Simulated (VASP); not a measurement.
# From one sheet to two: 1T-HfS2 monolayer, part 8 of 9

Aim: relax 1T-HfS2 monolayer, place its levels against the vacuum, then find how two sheets stack and bind.

VASP 6.6.1, plane waves and PAW; the level of theory is named at each step.

So far. Step 12 (A rigid stacking): Energy at zero smearing: -132.16473 eV.

### Step 13. Relaxing the bilayer

Level of this step: r2SCAN with rVV10; plane waves and PAW (Hf, S) (VASP).

The lowest stacking relaxes at the monolayer's lattice.

Contents of INCAR:

```
SYSTEM = HfS2
PREC = Normal
ENCUT = 350
EDIFF = 1E-07
NELM = 120
ISMEAR = 0
SIGMA = 0.03
LREAL = .FALSE.
ALGO = Normal
METAGGA = R2SCAN
LUSE_VDW = .TRUE.
IVDW_NL = 2
BPARAM = 11.95
CPARAM = 0.0093
LASPH = .TRUE.
NBANDS = 22
LORBIT = 11
LWAVE = .FALSE.
LCHARG = .FALSE.
KPAR = 4
IBRION = 2
NSW = 70
ISIF = 2
EDIFFG = -0.004
POTIM = 0.8
MAXMIX = 40
IDIPOL = 3
LDIPOL = .TRUE.
DIPOL = 0.5 0.5 0.5
```

Contents of POSCAR:

```
HfS2
1.0
    3.6158916081      0.0000000000      0.0000000000
   -1.8079458040      3.1314539899      0.0000000000
    0.0000000000      0.0000000000     25.8354922768
Hf S
2 4
Direct
    0.0000000000      0.0000000000      0.3845048900
    0.0000000000      0.0000000000      0.6154951100
    0.3333333300      0.6666666700      0.3290047600
    0.6666666700      0.3333333300      0.4400050100
    0.3333333300      0.6666666700      0.5599949900
    0.6666666700      0.3333333300      0.6709952400
```

Contents of KPOINTS:

```
Automatic mesh
0
Gamma
12 12 1
0 0 0
```

The projector-augmented-wave data sets are Hf and S (PBE family, release 64).

Launch:

```
$ mpirun -np 4 vasp_std
```

What it wrote:

```text
[... set-up lines as in an earlier step ...]
 entering main loop
       N       E                     dE             d eps       ncg     rms          rms(c)
Total rVV10 correction in eV:      0.9016009    43.7812740
Total rVV10 correction in eV:      0.9016009    43.7812740
Total rVV10 correction in eV:      0.9016009    43.7812740
Total rVV10 correction in eV:      0.9016009    43.7812740
[... 5 cycles as in an earlier step ...]
Total rVV10 correction in eV:      0.9265204    43.7827070
Total rVV10 correction in eV:      0.9265204    43.7827070
Total rVV10 correction in eV:      0.9265204    43.7827070
Total rVV10 correction in eV:      0.9265204    43.7827070
[... 1 cycle as in an earlier step ...]
Total rVV10 correction in eV:      0.9342429    43.7821464
Total rVV10 correction in eV:      0.9342429    43.7821464
Total rVV10 correction in eV:      0.9342429    43.7821464
Total rVV10 correction in eV:      0.9342429    43.7821464
[... 1 cycle as in an earlier step ...]
Total rVV10 correction in eV:      0.9373080    43.7820952
Total rVV10 correction in eV:      0.9373080    43.7820952
Total rVV10 correction in eV:      0.9373080    43.7820952
Total rVV10 correction in eV:      0.9373080    43.7820952
[... 1 cycle as in an earlier step ...]
Total rVV10 correction in eV:      0.9402462    43.7820585
Total rVV10 correction in eV:      0.9402462    43.7820585
Total rVV10 correction in eV:      0.9402462    43.7820585
Total rVV10 correction in eV:      0.9402462    43.7820585
[... 1 cycle as in an earlier step ...]
Total rVV10 correction in eV:      0.9428942    43.7819907
Total rVV10 correction in eV:      0.9428942    43.7819907
Total rVV10 correction in eV:      0.9428942    43.7819907
Total rVV10 correction in eV:      0.9428942    43.7819907
[... 1 cycle as in an earlier step ...]
Total rVV10 correction in eV:      0.9444398    43.7818928
Total rVV10 correction in eV:      0.9444398    43.7818928
Total rVV10 correction in eV:      0.9444398    43.7818928
Total rVV10 correction in eV:      0.9444398    43.7818928
[... 1 cycle as in an earlier step ...]
Total rVV10 correction in eV:      0.9452002    43.7817751
Total rVV10 correction in eV:      0.9452002    43.7817751
Total rVV10 correction in eV:      0.9452002    43.7817751
Total rVV10 correction in eV:      0.9452002    43.7817751
DAV:  12    -0.132173400227E+03   -0.36039E-03   -0.12493E-04  1026   0.628E-02    0.590E-02
Total rVV10 correction in eV:      0.9460195    43.7816040
Total rVV10 correction in eV:      0.9460195    43.7816040
Total rVV10 correction in eV:      0.9460195    43.7816040
Total rVV10 correction in eV:      0.9460195    43.7816040
DAV:  13    -0.132173773206E+03   -0.37298E-03   -0.13518E-04   974   0.602E-02    0.242E-02
Total rVV10 correction in eV:      0.9462722    43.7815272
Total rVV10 correction in eV:      0.9462722    43.7815272
Total rVV10 correction in eV:      0.9462722    43.7815272
Total rVV10 correction in eV:      0.9462722    43.7815272
DAV:  14    -0.132173918096E+03   -0.14489E-03   -0.14246E-05  1078   0.209E-02    0.183E-02
Total rVV10 correction in eV:      0.9468174    43.7813397
Total rVV10 correction in eV:      0.9468174    43.7813397
Total rVV10 correction in eV:      0.9468174    43.7813397
Total rVV10 correction in eV:      0.9468174    43.7813397
DAV:  15    -0.132174251664E+03   -0.33357E-03   -0.63319E-05   914   0.509E-02    0.204E-02
Total rVV10 correction in eV:      0.9469998    43.7812845
Total rVV10 correction in eV:      0.9469998    43.7812845
Total rVV10 correction in eV:      0.9469998    43.7812845
Total rVV10 correction in eV:      0.9469998    43.7812845
DAV:  16    -0.132174360146E+03   -0.10848E-03   -0.14336E-05  1024   0.259E-02    0.182E-02
Total rVV10 correction in eV:      0.9470512    43.7812752
Total rVV10 correction in eV:      0.9470512    43.7812752
Total rVV10 correction in eV:      0.9470512    43.7812752
Total rVV10 correction in eV:      0.9470512    43.7812752
DAV:  17    -0.132174399353E+03   -0.39207E-04   -0.19615E-06   896   0.115E-02    0.110E-02
Total rVV10 correction in eV:      0.9472215    43.7812644
Total rVV10 correction in eV:      0.9472215    43.7812644
Total rVV10 correction in eV:      0.9472215    43.7812644
Total rVV10 correction in eV:      0.9472215    43.7812644
DAV:  18    -0.132174618977E+03   -0.21962E-03   -0.65630E-05   926   0.414E-02    0.158E-02
Total rVV10 correction in eV:      0.9472254    43.7812646
Total rVV10 correction in eV:      0.9472254    43.7812646
Total rVV10 correction in eV:      0.9472254    43.7812646
Total rVV10 correction in eV:      0.9472254    43.7812646
DAV:  19    -0.132174621815E+03   -0.28379E-05   -0.29514E-06  1052   0.103E-02    0.125E-02
Total rVV10 correction in eV:      0.9472280    43.7812652
Total rVV10 correction in eV:      0.9472280    43.7812652
Total rVV10 correction in eV:      0.9472280    43.7812652
Total rVV10 correction in eV:      0.9472280    43.7812652
DAV:  20    -0.132174625938E+03   -0.41232E-05   -0.10830E-06   966   0.745E-03    0.198E-03
Total rVV10 correction in eV:      0.9471858    43.7812841
Total rVV10 correction in eV:      0.9471858    43.7812841
Total rVV10 correction in eV:      0.9471858    43.7812841
Total rVV10 correction in eV:      0.9471858    43.7812841
DAV:  21    -0.132174663705E+03   -0.37767E-04   -0.35705E-06   932   0.128E-02    0.635E-03
Total rVV10 correction in eV:      0.9471779    43.7812973
Total rVV10 correction in eV:      0.9471779    43.7812973
Total rVV10 correction in eV:      0.9471779    43.7812973
Total rVV10 correction in eV:      0.9471779    43.7812973
DAV:  22    -0.132174667162E+03   -0.34568E-05   -0.53105E-07   880   0.647E-03    0.580E-03
Total rVV10 correction in eV:      0.9471696    43.7812997
Total rVV10 correction in eV:      0.9471696    43.7812997
Total rVV10 correction in eV:      0.9471696    43.7812997
Total rVV10 correction in eV:      0.9471696    43.7812997
DAV:  23    -0.132174669631E+03   -0.24687E-05   -0.69664E-07   878   0.745E-03    0.153E-03
Total rVV10 correction in eV:      0.9471690    43.7812942
Total rVV10 correction in eV:      0.9471690    43.7812942
Total rVV10 correction in eV:      0.9471690    43.7812942
Total rVV10 correction in eV:      0.9471690    43.7812942
DAV:  24    -0.132174676546E+03   -0.69152E-05   -0.33313E-07   824   0.502E-03    0.207E-03
Total rVV10 correction in eV:      0.9471676    43.7812885
Total rVV10 correction in eV:      0.9471676    43.7812885
Total rVV10 correction in eV:      0.9471676    43.7812885
Total rVV10 correction in eV:      0.9471676    43.7812885
DAV:  25    -0.132174680618E+03   -0.40720E-05   -0.60179E-07   888   0.670E-03    0.284E-03
[...]
Total rVV10 correction in eV:      0.9468310    43.7813591
Total rVV10 correction in eV:      0.9468310    43.7813591
DAV:   6    -0.132174780373E+03   -0.53713E-05   -0.21105E-06   938   0.105E-02    0.211E-02
Total rVV10 correction in eV:      0.9468311    43.7813269
Total rVV10 correction in eV:      0.9468311    43.7813269
Total rVV10 correction in eV:      0.9468311    43.7813269
Total rVV10 correction in eV:      0.9468311    43.7813269
DAV:   7    -0.132174796078E+03   -0.15705E-04   -0.95060E-07   848   0.836E-03    0.230E-02
Total rVV10 correction in eV:      0.9468365    43.7812919
Total rVV10 correction in eV:      0.9468365    43.7812919
Total rVV10 correction in eV:      0.9468365    43.7812919
Total rVV10 correction in eV:      0.9468365    43.7812919
DAV:   8    -0.132174809532E+03   -0.13454E-04   -0.31241E-06   988   0.134E-02    0.129E-03
Total rVV10 correction in eV:      0.9468380    43.7812893
Total rVV10 correction in eV:      0.9468380    43.7812893
Total rVV10 correction in eV:      0.9468380    43.7812893
Total rVV10 correction in eV:      0.9468380    43.7812893
DAV:   9    -0.132174808871E+03    0.66156E-06   -0.83814E-07   908   0.656E-03    0.468E-03
Total rVV10 correction in eV:      0.9468380    43.7812840
Total rVV10 correction in eV:      0.9468380    43.7812840
Total rVV10 correction in eV:      0.9468380    43.7812840
Total rVV10 correction in eV:      0.9468380    43.7812840
DAV:  10    -0.132174809176E+03   -0.30530E-06   -0.81506E-08   566   0.289E-03    0.205E-03
Total rVV10 correction in eV:      0.9468368    43.7812825
Total rVV10 correction in eV:      0.9468368    43.7812825
Total rVV10 correction in eV:      0.9468368    43.7812825
Total rVV10 correction in eV:      0.9468368    43.7812825
DAV:  11    -0.132174808706E+03    0.47025E-06   -0.11459E-07   574   0.326E-03    0.103E-03
Total rVV10 correction in eV:      0.9468368    43.7812823
Total rVV10 correction in eV:      0.9468368    43.7812823
Total rVV10 correction in eV:      0.9468368    43.7812823
Total rVV10 correction in eV:      0.9468368    43.7812823
DAV:  12    -0.132174808572E+03    0.13427E-06   -0.62044E-08   552   0.230E-03    0.797E-04
Total rVV10 correction in eV:      0.9468369    43.7812823
Total rVV10 correction in eV:      0.9468369    43.7812823
Total rVV10 correction in eV:      0.9468369    43.7812823
Total rVV10 correction in eV:      0.9468369    43.7812823
DAV:  13    -0.132174808447E+03    0.12511E-06   -0.11871E-08   508   0.110E-03    0.146E-04
Total rVV10 correction in eV:      0.9468370    43.7812824
Total rVV10 correction in eV:      0.9468370    43.7812824
Total rVV10 correction in eV:      0.9468370    43.7812824
Total rVV10 correction in eV:      0.9468370    43.7812824
DAV:  14    -0.132174808487E+03   -0.40472E-07   -0.91048E-09   454   0.990E-04
Total rVV10 correction in eV:      0.9468368    43.7812825
Total rVV10 correction in eV:      0.9468368    43.7812825
Total rVV10 correction in eV:      0.9468368    43.7812825
Total rVV10 correction in eV:      0.9468368    43.7812825
Total rVV10 correction in eV:      0.9468369    43.7812823
Total rVV10 correction in eV:      0.9468369    43.7812823
Total rVV10 correction in eV:      0.9468369    43.7812823
Total rVV10 correction in eV:      0.9468369    43.7812823
   2 F= -.13217481E+03 E0= -.13217481E+03  d E =-.126746E-03
[... from here on, the cycles between the ionic steps are left out ...]
   3 F= -.13217481E+03 E0= -.13217481E+03  d E =-.126598E-03
   4 F= -.13217485E+03 E0= -.13217485E+03  d E =-.374790E-04
   5 F= -.13217489E+03 E0= -.13217489E+03  d E =-.805931E-04
   6 F= -.13217490E+03 E0= -.13217490E+03  d E =-.107703E-04
   7 F= -.13217493E+03 E0= -.13217493E+03  d E =-.392662E-04
   8 F= -.13217499E+03 E0= -.13217499E+03  d E =-.101024E-03
   9 F= -.13217511E+03 E0= -.13217511E+03  d E =-.217682E-03
  10 F= -.13217530E+03 E0= -.13217530E+03  d E =-.415370E-03
  11 F= -.13217557E+03 E0= -.13217557E+03  d E =-.681362E-03
  12 F= -.13217552E+03 E0= -.13217552E+03  d E =-.634997E-03
  13 F= -.13217566E+03 E0= -.13217566E+03  d E =-.767426E-03
  14 F= -.13217564E+03 E0= -.13217564E+03  d E =0.127847E-04
 trial-energy change:    0.000013  1 .order    0.000005   -0.000090    0.000101
 step:   0.4459(harm=  0.5057)  dis= 0.00242  next Energy=  -132.175675 (dE=-0.182E-04)
 bond charge predicted
       N       E                     dE             d eps       ncg     rms          rms(c)
Total rVV10 correction in eV:      0.9421965    43.7812844
Total rVV10 correction in eV:      0.9421965    43.7812844
Total rVV10 correction in eV:      0.9421965    43.7812844
Total rVV10 correction in eV:      0.9421965    43.7812844
DAV:   1    -0.132175468559E+03    0.17508E-03   -0.43464E-02   836   0.103E+00    0.106E-01
Total rVV10 correction in eV:      0.9421530    43.7812863
Total rVV10 correction in eV:      0.9421530    43.7812863
Total rVV10 correction in eV:      0.9421530    43.7812863
Total rVV10 correction in eV:      0.9421530    43.7812863
DAV:   2    -0.132175660914E+03   -0.19236E-03   -0.13839E-03   990   0.218E-01    0.227E-02
Total rVV10 correction in eV:      0.9421524    43.7812869
Total rVV10 correction in eV:      0.9421524    43.7812869
Total rVV10 correction in eV:      0.9421524    43.7812869
Total rVV10 correction in eV:      0.9421524    43.7812869
DAV:   3    -0.132175666450E+03   -0.55354E-05   -0.65133E-05  1234   0.438E-02    0.103E-02
Total rVV10 correction in eV:      0.9421567    43.7812882
Total rVV10 correction in eV:      0.9421567    43.7812882
Total rVV10 correction in eV:      0.9421567    43.7812882
Total rVV10 correction in eV:      0.9421567    43.7812882
DAV:   4    -0.132175669778E+03   -0.33278E-05   -0.28354E-06   908   0.144E-02    0.818E-03
Total rVV10 correction in eV:      0.9421563    43.7812848
Total rVV10 correction in eV:      0.9421563    43.7812848
Total rVV10 correction in eV:      0.9421563    43.7812848
Total rVV10 correction in eV:      0.9421563    43.7812848
DAV:   5    -0.132175671146E+03   -0.13687E-05   -0.68777E-07  1020   0.794E-03    0.542E-03
Total rVV10 correction in eV:      0.9421566    43.7812843
Total rVV10 correction in eV:      0.9421566    43.7812843
Total rVV10 correction in eV:      0.9421566    43.7812843
Total rVV10 correction in eV:      0.9421566    43.7812843
DAV:   6    -0.132175671622E+03   -0.47567E-06   -0.22234E-07   730   0.501E-03    0.271E-03
Total rVV10 correction in eV:      0.9421562    43.7812852
Total rVV10 correction in eV:      0.9421562    43.7812852
Total rVV10 correction in eV:      0.9421562    43.7812852
Total rVV10 correction in eV:      0.9421562    43.7812852
DAV:   7    -0.132175671405E+03    0.21671E-06   -0.89276E-08   546   0.301E-03    0.212E-03
Total rVV10 correction in eV:      0.9421563    43.7812852
Total rVV10 correction in eV:      0.9421563    43.7812852
Total rVV10 correction in eV:      0.9421563    43.7812852
Total rVV10 correction in eV:      0.9421563    43.7812852
DAV:   8    -0.132175670697E+03    0.70834E-06   -0.49816E-08   484   0.228E-03    0.166E-03
Total rVV10 correction in eV:      0.9421563    43.7812849
Total rVV10 correction in eV:      0.9421563    43.7812849
Total rVV10 correction in eV:      0.9421563    43.7812849
Total rVV10 correction in eV:      0.9421563    43.7812849
DAV:   9    -0.132175670737E+03   -0.40059E-07   -0.23190E-08   484   0.124E-03
Total rVV10 correction in eV:      0.9421566    43.7812846
Total rVV10 correction in eV:      0.9421566    43.7812846
Total rVV10 correction in eV:      0.9421566    43.7812846
Total rVV10 correction in eV:      0.9421566    43.7812846
Total rVV10 correction in eV:      0.9421563    43.7812849
Total rVV10 correction in eV:      0.9421563    43.7812849
Total rVV10 correction in eV:      0.9421563    43.7812849
Total rVV10 correction in eV:      0.9421563    43.7812849
  15 F= -.13217567E+03 E0= -.13217567E+03  d E =-.143790E-04
 curvature:  -4.30 expect dE=-0.966E-05 dE for cont linesearch -0.114E-06
 trial: gam=-0.12963 g(F)=  0.225E-05 g(S)=  0.000E+00 ort = 0.617E-05 (trialstep = 0.948E+00)
 search vector abs. value=  0.249E-04
 reached required accuracy - stopping structural energy minimisation
```

Wall time 25 min (4 MPI ranks of Intel Xeon Platinum 8488C (Sapphire Rapids), shared host); peak memory 1.6 GiB.

From OUTCAR (step 13):

```text
   NELECT =      32.0000    total number of electrons

 E-fermi :  -2.0841

 k-point     1 :       0.0000    0.0000    0.0000
  band No.  band energies     occupation
    ...
     12      -2.6418      2.00000
     13      -2.3006      2.00000
     14      -2.3006      2.00000
     15      -2.2365      2.00000
     16      -2.2365      2.00000
     17       0.1007      0.00000
     18       0.1007      0.00000
     19       0.1214      0.00000
     20       0.1214      0.00000
     21       0.9080      0.00000
    ...

  Total       -0.0337156     -0.0337156     -0.0651155     -0.0000000      0.0000000      0.0000000
  in kB       -0.1846558     -0.1846558     -0.3566291     -0.0000000      0.0000000      0.0000000
  external PRESSURE =      -0.2419803 kB  Pullay stress =       0.0000000 kB

 POSITION                                       TOTAL-FORCE (eV/Angst)
 -----------------------------------------------------------------------------------
      0.00000      0.00000      9.96684         0.000000      0.000000      0.002763
     -0.00000      0.00000     15.86866         0.000000     -0.000000     -0.002763
     -0.00000      2.08764      8.53192         0.000000      0.000000     -0.002535
      1.80795      1.04382     11.40208        -0.000000      0.000000     -0.000695
     -0.00000      2.08764     14.43341         0.000000     -0.000000      0.000695
      1.80795      1.04382     17.30357        -0.000000      0.000000      0.002535
 -----------------------------------------------------------------------------------
    total drift:                                0.000000      0.000000     -0.000000

  FREE ENERGIE OF THE ION-ELECTRON SYSTEM (eV)
  ---------------------------------------------------
  free  energy   TOTEN  =      -132.1756707370 eV

  energy  without entropy=     -132.1756707370  energy(sigma->0) =     -132.17567074

 vacuum level on the upper side and lower side of the slab         4.477         4.477

[... 10 parts as in an earlier step ...]

[... 9 further parts left out ...]
```

CONTCAR:

```
HfS2
   1.00000000000000
     3.6158916081000001    0.0000000000000000    0.0000000000000000
    -1.8079458040000000    3.1314539898999998    0.0000000000000000
     0.0000000000000000    0.0000000000000000   25.8354922768000002
  Hf              S
     2     4
Direct
     0.0000000000000000    0.0000000000000000    0.3857807634450140
     0.0000000000000000    0.0000000000000000    0.6142192365549859
     0.3333333300000021    0.6666666699999979    0.3302401767811879
     0.6666666699999979    0.3333333300000021    0.4413340383067599
     0.3333333300000021    0.6666666699999979    0.5586659616932401
     0.6666666699999979    0.3333333300000021    0.6697598232188117
```

Step by step:

| step | energy less that of the first step (eV) | largest force (eV/Å) |
| --- | --- | --- |
| 1 | 0.0000 | 0.0368 |
| 2 | -0.0001 | 0.0128 |
| 3 | -0.0001 | 0.0138 |
| 4 | -0.0002 | 0.0168 |
| 5 | -0.0002 | 0.0319 |
| 6 | -0.0002 | 0.0317 |
| 7 | -0.0002 | 0.0310 |
| 8 | -0.0003 | 0.0291 |
| 9 | -0.0004 | 0.0258 |
| 10 | -0.0006 | 0.0186 |
| 11 | -0.0009 | 0.0057 |
| 12 | -0.0008 | 0.0355 |
| 13 | -0.0010 | 0.0194 |
| 14 | -0.0010 | 0.0202 |
| 15 | -0.0010 | 0.0028 |

The atoms that moved most (Å):

| atom | dx | dy | dz | length |
| --- | --- | --- | --- | --- |
| S4 | 0.000 | 0.000 | 0.034 | 0.034 |
| S5 | 0.000 | 0.000 | -0.034 | 0.034 |
| Hf1 | 0.000 | 0.000 | 0.033 | 0.033 |
| Hf2 | 0.000 | 0.000 | -0.033 | 0.033 |
| S6 | 0.000 | 0.000 | -0.032 | 0.032 |
| S3 | 0.000 | 0.000 | 0.032 | 0.032 |

Final coordinates:

```
Hf S
1.0
     3.61589    0.00000    0.00000
    -1.80795    3.13145    0.00000
     0.00000    0.00000   25.83549
Hf S
2 4
Cartesian
  0.0000 0.0000 9.9668
  0.0000 0.0000 15.8687
  0.0000 2.0876 8.5319
  1.8079 1.0438 11.4021
  0.0000 2.0876 14.4334
  1.8079 1.0438 17.3036
```

Numbers from this step:

```
electronic cycles              : 170
free energy (TOTEN)            : -132.1757 eV
Fermi energy                   : -2.084 eV
dipole moment                  : 0, 0, 0 e·Å
gap on the k-mesh              : 1.522 eV
least direct gap on the k-mesh : 2.337 eV
```

The run ended after 15 ionic steps, 0.001 eV below its first step, once the forces on the free atoms met EDIFFG = -0.004.

(Continued in part 9 of 9.)

[Lines on the potential files, build, host, timing and source positions are cut from VASP's logs without a mark.]

[Logs are printed without paths, hosts, clocks, repeated set-up lines and the standing remarks that a program may print on its own settings, such as how far it seeks lower states.]

[Hosts, paths, dates, database ids (printed as entryN), source tags and the programs' standing remarks are cut or masked in the printed files.]

[Runs that stopped without an error message from VASP are left out.]

[In band tables of VASP the shares of atoms and orbitals are scaled to a sum of 1 inside the atoms' spheres.]
